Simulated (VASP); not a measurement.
Band gaps of MgTe (space group P6_3mc) from VASP (PAW), without and with spin-orbit coupling. Semilocal levels are at their own relaxed cell, hybrids and mBJ at PBE's; 0.00 means no gap at that level.  Unless said otherwise, spin-orbit coupling is left out, though it shifts the bands of the heavy elements here.

The cell of the PBEsol run:

```
MgTe
1.0
    4.57028     0.00000     0.00000
   -2.28514     3.95798     0.00000
    0.00000     0.00000     7.38715
Mg Te
2 2
Cartesian
  0.00000   2.63866   0.02421
  2.28514   1.31933   3.71778
  0.00000   2.63866   2.81984
  2.28514   1.31933   6.51342
```

| level | gap without SOC (eV) | gap with SOC (eV) | shift (eV) |
|---|---|---|---|
| PBEsol | 2.36 | ? | ? |

**Question.** What belongs in the gaps?

**Answer.** 
- PBEsol, gap with SOC (eV): 2.11
- PBEsol, shift (eV): -0.25

Only levels that ran to the end are used. Left out are those held back, those with too coarse a band path, GW runs whose mesh misses a band edge, hybrids' fits of cells that aren't cubic and levels without matching references; a question may draw on a part of the rest.

The structure comes from a measured MgTe entry (P6_3mc) of the Crystallography Open Database, whose conditions weren't checked. It was relaxed first. Symmetry was kept, so distortions that lower it aren't found.
